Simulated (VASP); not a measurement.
# KAlO3 (Pm-3m) in VASP: a series of runs

The runs below take KAlO3 through single point, with r2SCAN.

Everything below comes from runs of VASP 6.6.1. Logs are shortened: lines on timing, memory, paths and dates and some standing lists are left out, and cuts for length are marked.

**1. The cell of the first run**

It takes space group Pm-3m (No. 221, cubic). Conventional cell: a = 3.809 Å, b = 3.809 Å, c = 3.809 Å, α = 90.00°, β = 90.00°, γ = 90.00°. K (site symmetry m-3m) has 12 O at 2.69 Å and 8 Al at 3.30 Å within 3.6 Å. Al (site symmetry m-3m) has 6 O at 1.90 Å within 2.5 Å. O (site symmetry 4/mmm) has 2 Al at 1.90 Å within 2.5 Å.

**2. Single point, r2SCAN**

File POSCAR:

```
KAlO3
1.0
    3.8087844364      0.0000000000      0.0000000000
    0.0000000000      3.8087844364      0.0000000000
    0.0000000000      0.0000000000      3.8087844364
K Al O
1 1 3
Direct
    0.0000000000      0.0000000000      0.0000000000
    0.5000000000      0.5000000000      0.5000000000
    0.5000000000      0.5000000000      0.0000000000
    0.0000000000      0.5000000000      0.5000000000
    0.5000000000      0.0000000000      0.5000000000
```

File INCAR.step1:

```
SYSTEM = KAlO3
ALGO     = Normal         ! electronic algorithm
EDIFF    = 1E-4           ! SCF threshold, eV
ENCUT    = 520            ! plane-wave cutoff, eV
GGA      = PE             ! functional
ISMEAR   = -1             ! smearing method
LASPH    = .True.         ! aspherical terms in the spheres
LCHARG   = .False.        ! write CHGCAR
LREAL    = .False.        ! projectors in reciprocal space
LWAVE    = .True.         ! write WAVECAR
NBANDS   = 23             ! bands
NELM     = 100            ! most SCF steps
PREC     = Accurate       ! precision mode
SIGMA    = 0.05           ! smearing width, eV
```

File INCAR.step2:

```
SYSTEM = KAlO3
ALGO     = Normal         ! electronic algorithm
EDIFF    = 1E-6           ! SCF threshold, eV
ENCUT    = 520            ! plane-wave cutoff, eV
ISIF     = 2              ! what is computed and relaxed
ISMEAR   = -1             ! smearing method
ISTART   = 1            
LASPH    = .True.         ! aspherical terms in the spheres
LCHARG   = .False.        ! write CHGCAR
LMIXTAU  = .True.       
LREAL    = .False.        ! projectors in reciprocal space
LWAVE    = .False.        ! write WAVECAR
METAGGA  = R2SCAN         ! meta-GGA
NBANDS   = 23             ! bands
NELM     = 100            ! most SCF steps
PREC     = Accurate       ! precision mode
SIGMA    = 0.05           ! smearing width, eV
```

File KPOINTS:

```
k-points
0
Gamma
  7 7 7
  0 0 0
```

Potentials or basis: VASP PAW PBE potentials, release 64 (K_sv, Al, O).

Started as:

```console
$ cat potpaw_PBE.64/K_sv/POTCAR potpaw_PBE.64/Al/POTCAR potpaw_PBE.64/O/POTCAR > POTCAR
$ cp INCAR.step1 INCAR
$ mpirun -np 1 vasp_std > vasp.out
$ cp INCAR.step2 INCAR
$ mpirun -np 1 vasp_std > vasp.out
```

OUTCAR:

```text
SYSTEM = KAlO3
   EDIFF = 1E-6
   ENCUT = 520
   ISIF = 2
   ISMEAR = -1
   ISTART = 1
   LASPH = .True.
   LREAL = .False.
   METAGGA = R2SCAN
   NELM = 100
   PREC = Accurate

 ion  position               nearest neighbor table
   1  0.000  0.000  0.000-   3 2.69   4 2.69   5 2.69   4 2.69   5 2.69   3 2.69   4 2.69   4 2.69
                             3 2.69   5 2.69   5 2.69   3 2.69   2 3.30   2 3.30   2 3.30   2 3.30
   2  0.500  0.500  0.500-   3 1.90   4 1.90   5 1.90   3 1.90   5 1.90   4 1.90   1 3.30   1 3.30
                             1 3.30   1 3.30   1 3.30   1 3.30   1 3.30   1 3.30
   3  0.500  0.500  0.000-   2 1.90   2 1.90   1 2.69   1 2.69   1 2.69   1 2.69
   4  0.000  0.500  0.500-   2 1.90   2 1.90   1 2.69   1 2.69   1 2.69   1 2.69
   5  0.500  0.000  0.500-   2 1.90   2 1.90   1 2.69   1 2.69   1 2.69   1 2.69

  LATTYP: Found a simple cubic cell.
 ALAT       =     3.8087844364

  Lattice vectors:

 A1 = (   3.8087844364,   0.0000000000,   0.0000000000)
 A2 = (   0.0000000000,   3.8087844364,   0.0000000000)
 A3 = (   0.0000000000,   0.0000000000,   3.8087844364)

Analysis of symmetry for initial positions (statically):
=====================================================================
 Subroutine PRICEL returns:
 Original cell was already a primitive cell.

 Routine SETGRP: Setting up the symmetry group for a
 simple cubic supercell.

 Subroutine GETGRP returns: Found 48 space group operations
 (whereof 48 operations were pure point group operations)
 out of a pool of 48 trial point group operations.

The static configuration has the point symmetry O_h .

Analysis of symmetry for dynamics (positions and initial velocities):
=====================================================================
 Subroutine PRICEL returns:
 Original cell was already a primitive cell.

 Routine SETGRP: Setting up the symmetry group for a
 simple cubic supercell.

 Subroutine GETGRP returns: Found 48 space group operations
 (whereof 48 operations were pure point group operations)
 out of a pool of 48 trial point group operations.

The dynamic configuration has the point symmetry O_h .

 Subroutine INISYM returns: Found 48 space group operations
 (whereof 48 operations are pure point group operations),
 and found     1 'primitive' translations

----------------------------------------------------------------------------------------

                                     Primitive cell

  volume of cell :      55.2534

  direct lattice vectors                    reciprocal lattice vectors
     3.808784436  0.000000000  0.000000000     0.262550957  0.000000000  0.000000000
     0.000000000  3.808784436  0.000000000     0.000000000  0.262550957  0.000000000
     0.000000000  0.000000000  3.808784436     0.000000000  0.000000000  0.262550957

  length of vectors
     3.808784436  3.808784436  3.808784436     0.262550957  0.262550957  0.262550957

  position of ions in fractional coordinates (direct lattice)
     0.000000000  0.000000000  0.000000000
     0.500000000  0.500000000  0.500000000
     0.500000000  0.500000000  0.000000000
     0.000000000  0.500000000  0.500000000
     0.500000000  0.000000000  0.500000000

  ion indices of the primitive-cell ions
   primitive index   ion index
                 1           1
                 2           2
                 3           3
                 4           4
                 5           5

----------------------------------------------------------------------------------------

 KPOINTS: k-points

Automatic generation of k-mesh.
 Grid dimensions read from file:
 generate k-points for:    7    7    7

 Generating k-lattice:

  Cartesian coordinates                     Fractional coordinates (reciprocal lattice)
     0.037507280  0.000000000  0.000000000     0.142857143  0.000000000  0.000000000
     0.000000000  0.037507280  0.000000000     0.000000000  0.142857143  0.000000000
     0.000000000  0.000000000  0.037507280     0.000000000  0.000000000  0.142857143

  Length of vectors
     0.037507280  0.037507280  0.037507280

  Shift w.r.t. Gamma in fractional coordinates (k-lattice)
     0.000000000  0.000000000  0.000000000

 Subroutine IBZKPT returns following result:
 ===========================================

 Found     20 irreducible k-points:

 Following reciprocal coordinates:
            Coordinates               Weight
  0.000000  0.000000  0.000000      1.000000
  0.142857  0.000000  0.000000      6.000000
  0.285714  0.000000  0.000000      6.000000
  0.428571  0.000000  0.000000      6.000000
  0.142857  0.142857  0.000000     12.000000
  0.285714  0.142857  0.000000     24.000000
[... 12 lines left out ...]
  0.428571  0.428571  0.285714     24.000000
  0.428571  0.428571  0.428571      8.000000
   k-points           NKPTS =     20   k-points in BZ     NKDIM =     20   number of bands    NBANDS=     23
   number of dos      NEDOS =    301   number of ions     NIONS =      5
   total plane-waves  NPLWV =  21952
   dimension x,y,z NGX =    28 NGY =   28 NGZ =   28
   dimension x,y,z NGXF=    56 NGYF=   56 NGZF=   56
   ions per type =               1   1   3
   NGX,Y,Z   is equivalent  to a cutoff of  12.22, 12.22, 12.22 a.u.
   NGXF,Y,Z  is equivalent  to a cutoff of  24.44, 24.44, 24.44 a.u.
 SYSTEM =  KAlO3
   PREC   = accura    normal or accurate (medium, high low for compatibility)
   ISTART =      1    job   : 0-new  1-cont  2-samecut
   ICHARG =      0    charge: 1-file 2-atom 10-const
   ISPIN  =      1    spin polarized calculation?
   LNONCOLLINEAR =      F non collinear calculations
   LSORBIT =      F    spin-orbit coupling
   LASPH  =      T    aspherical Exc in radial PAW
   ENCUT  =  520.0 eV  38.22 Ry    6.18 a.u.   7.08  7.08  7.08*2*pi/ulx,y,z
   NELM   =    100;   NELMIN=  2; NELMDL=  0     # of ELM steps
   EDIFF  = 0.1E-05   stopping-criterion for ELM
   LREAL  =      F    real-space projection
   EDIFFG = 0.1E-04   stopping-criterion for IOM
   NSW    =      0    number of steps for IOM
   IBRION =     -1    ionic relax: 0-MD 1-quasi-New 2-CG
   NFREE  =      0    steps in history (QN), initial steepest desc. (CG)
   ISIF   =      2    stress and relaxation
   ISYM   =      2    0-nonsym 1-usesym 2-fastsym
   POTIM  = 0.5000    time-step for ionic-motion
   TEBEG  =    0.0;   TEEND  =   0.0 temperature during run
   PSTRESS=    0.0 pullay stress
   NELECT =      30.0000    total number of electrons
   NUPDOWN=      -1.0000    fix difference up-down
   EMIN   =  10.00;   EMAX   =-10.00  energy-range for DOS
   EFERMI =   0.00;   METHOD = LEGACY
   ISMEAR =    -1;   SIGMA  =   0.05  broadening in eV -4-tet -1-fermi 0-gaus
   EFERMI_NEDOS =   21; number of points for ismear=-14 and -15
   IALGO  =     38    algorithm
   IMIX   =      4    mixing-type and parameters
     AMIX     =   0.40;   BMIX     =  1.00
     AMIX_MAG =   1.60;   BMIX_MAG =  1.00
  volume/ion in A,a.u.               =      11.05        74.57
  Fermi-wavevector in a.u.,A,eV,Ry     =   1.335556  2.523835 24.268855  1.783711
  Thomas-Fermi vector in A             =   2.464251
   LORBIT       =      0    0 simple, 1 ext, 2 COOP (PROOUT), +10 PAW based schemes
   METAGGA = R2SCAN    functional components
   LHFCALC =     F    Hartree Fock is set to
   AEXX    =    0.0000 exact exchange contribution
   IVDW    =     0    specifies the selected vdW correction
   LEPSILON=     F    determine dielectric tensor
   LRPA    =     F    only Hartree local field effects (RPA)
 non-spin polarized calculation
  energy-cutoff  :      520.00
  volume of cell :       55.25
 maximum number of plane-waves:      1503
   NGX = 15   NGY = 15   NGZ = 15

 number of electron      29.9999982 magnetization

 Free energy of the ion-electron system (eV)
  ---------------------------------------------------
  ext. energy  EPLUGINS =         0.00000000
  ---------------------------------------------------
  free energy    TOTEN  =       -39.56402610 eV

  energy without entropy =      -39.52736753  energy(sigma->0) =      -39.54569682

 E-fermi :   1.5934     XC(G=0): -11.3688

 val. band max:        1.5813046969   @ k =   0.1429   0.1429   0.1429
 cond. band min:       1.6245214625   @ k =   0.1429   0.1429   0.0000
 fundamental gap:      0.0432167656
 Fermi energy:         1.5933806468

 k-point     1 :       0.0000    0.0000    0.0000
  band No.  band energies     occupation
      1     -25.8360      2.00000
      2     -17.0997      2.00000
      3     -15.1614      2.00000
      4     -15.1614      2.00000
      5      -8.6771      2.00000
      6      -8.6771      2.00000
[... 15 lines left out ...]
     22      13.1646      0.00000
     23      13.1646      0.00000

 k-point     2 :       0.1429    0.0000    0.0000
  band No.  band energies     occupation
      1     -25.8268      2.00000
      2     -17.0507      2.00000
      3     -15.2685      2.00000
      4     -15.1547      2.00000
      5      -8.6540      2.00000
      6      -8.6540      2.00000
[... 15 lines left out ...]
     22      13.4975      0.00000
     23      13.4975      0.00000

 k-point     3 :       0.2857    0.0000    0.0000
  band No.  band energies     occupation
      1     -25.8059      2.00000
      2     -16.9206      2.00000
      3     -15.5239      2.00000
      4     -15.1406      2.00000
      5      -8.6013      2.00000
      6      -8.6013      2.00000
[... 15 lines left out ...]
     22      14.3113      0.00000
     23      14.3113      0.00000
[... 391 lines left out ...]
 k-point    19 :       0.4286    0.4286    0.2857
  band No.  band energies     occupation
      1     -25.7368      2.00000
      2     -16.0174      2.00000
      3     -15.7864      2.00000
      4     -15.6858      2.00000
      5      -8.8525      2.00000
      6      -8.8320      2.00000
[... 15 lines left out ...]
     22      16.2535      0.00000
     23      16.5640      0.00000

 k-point    20 :       0.4286    0.4286    0.4286
  band No.  band energies     occupation
      1     -25.7273      2.00000
      2     -15.8732      2.00000
      3     -15.7458      2.00000
      4     -15.7458      2.00000
      5      -8.9508      2.00000
      6      -8.9508      2.00000
[... 15 lines left out ...]
     22      16.2318      0.00000
     23      16.9311      0.00000

------------------------ aborting loop because EDIFF is reached ----------------------------------------

  FORCE on cell =-STRESS in cart. coord.  units (eV):
  Direction    XX          YY          ZZ          XY          YZ          ZX
  --------------------------------------------------------------------------------------
  -------------------------------------------------------------------------------------
  Total       -0.0412945     -0.0412945     -0.0412945     -0.0000000     -0.0000000     -0.0000000
  in kB       -1.1974117     -1.1974117     -1.1974117     -0.0000000     -0.0000000     -0.0000000
  external PRESSURE =      -1.1974117 kB  Pullay stress =       0.0000000 kB

 VOLUME and BASIS-vectors are now :
 -----------------------------------------------------------------------------
  energy-cutoff  :      520.00
  volume of cell :       55.25
      direct lattice vectors                 reciprocal lattice vectors
     3.808784436  0.000000000  0.000000000     0.262550957  0.000000000  0.000000000
     0.000000000  3.808784436  0.000000000     0.000000000  0.262550957  0.000000000
     0.000000000  0.000000000  3.808784436     0.000000000  0.000000000  0.262550957

 POSITION                                       TOTAL-FORCE (eV/Angst)
 -----------------------------------------------------------------------------------
      0.00000      0.00000      0.00000         0.000000      0.000000      0.000000
      1.90439      1.90439      1.90439         0.000000      0.000000      0.000000
      1.90439      1.90439      0.00000         0.000000      0.000000      0.000000
      0.00000      1.90439      1.90439         0.000000      0.000000      0.000000
      1.90439      0.00000      1.90439         0.000000      0.000000      0.000000
 -----------------------------------------------------------------------------------
    total drift:                                0.000000      0.000000      0.000000

  FREE ENERGIE OF THE ION-ELECTRON SYSTEM (eV)
  ---------------------------------------------------
  free  energy   TOTEN  =       -39.5640261039 eV

  energy  without entropy=      -39.5273675325  energy(sigma->0) =      -39.54569682
```

Wall time 79 s (1 thread of Intel Xeon Platinum 8259CL at 2.50GHz (Skylake/Cascade Lake), shared host); peak memory 0.17 GiB.

What came out:

```yaml
Free_energy: -39.5640 eV
Pressure: -0.1 GPa
Band_gap_on_the_k_mesh: zero (band 15 reaches 2.09 eV, above the bottom of band 16 at 1.24 eV)
```

Levels at points of the mesh, in eV from the Fermi level:
```csv
k point,band 12,band 13,band 14,band 15,band 16,band 17,band 18,band 19
"(0.00, 0.00, 0.00)",-0.53,-0.53,0.06,0.06,0.06,8.32,9.72,9.72
```

Caveat: the PAW data sets were made with another functional, which shifts forces and pressure a little.

**3. Single point, r2SCAN**

This run uses another cell than the first one, of 11.27 Å³/atom, 1.020 times its volume.

POSCAR: that of step 2 with these lines changed.

```diff
@@ -2,5 +2,5 @@
 1.0
-    3.8087844364      0.0000000000      0.0000000000
-    0.0000000000      3.8087844364      0.0000000000
-    0.0000000000      0.0000000000      3.8087844364
+    3.8340089095      0.0000000000      0.0000000000
+    0.0000000000      3.8340089095      0.0000000000
+    0.0000000000      0.0000000000      3.8340089095
 K Al O
```

File INCAR.step1:

```
  PREC = Accurate
  ENCUT = 520
  ISMEAR = -1
  SIGMA = 0.05
  LREAL = F
  LASPH = T
  NELM = 100
  NBANDS = 23
  GGA = PE
  ALGO = Normal
  EDIFF = 1E-4
  LWAVE = T
  LCHARG = F
```

File INCAR.step2:

```
  PREC = Accurate
  ENCUT = 520
  EDIFF = 1E-6
  ISMEAR = -1
  SIGMA = 0.05
  LREAL = F
  LASPH = T
  NELM = 100
  ALGO = Normal
  ISIF = 2
  LWAVE = F
  LCHARG = T
  METAGGA = R2SCAN
  LMIXTAU = T
  LELF = T
  LVHAR = T
  NBANDS = 23
  ISTART = 1
```

File KPOINTS:

```
Automatic mesh
0
Gamma
  7 7 7
```

Potentials or basis: VASP PAW PBE potentials, release 64 (K_sv, Al, O).

Started as:

```console
$ cat potpaw_PBE.64/K_sv/POTCAR potpaw_PBE.64/Al/POTCAR potpaw_PBE.64/O/POTCAR > POTCAR
$ cp INCAR.step1 INCAR
$ mpirun -np 1 vasp_std > vasp.out
$ cp INCAR.step2 INCAR
$ mpirun -np 1 vasp_std > vasp.out
```

Wall time 96 s (1 thread of Intel Xeon Platinum 8259CL at 2.50GHz (Skylake/Cascade Lake), shared host); peak memory 0.18 GiB.

The run converged. Its results:

* Free energy: -39.5549 eV
* Pressure: -2.8 GPa
* Band gap on the k mesh: zero (band 15 reaches 1.93 eV, above the bottom of band 16 at 1.09 eV)

Levels at points of the mesh, in eV from the Fermi level:
| k point | band 12 | band 13 | band 14 | band 15 | band 16 | band 17 | band 18 | band 19 |
| --- | --- | --- | --- | --- | --- | --- | --- | --- |
| (0.00, 0.00, 0.00) | -0.51 | -0.51 | 0.05 | 0.05 | 0.05 | 8.03 | 9.70 | 9.70 |

Caveat: the PAW data sets were made with another functional, which shifts forces and pressure a little.
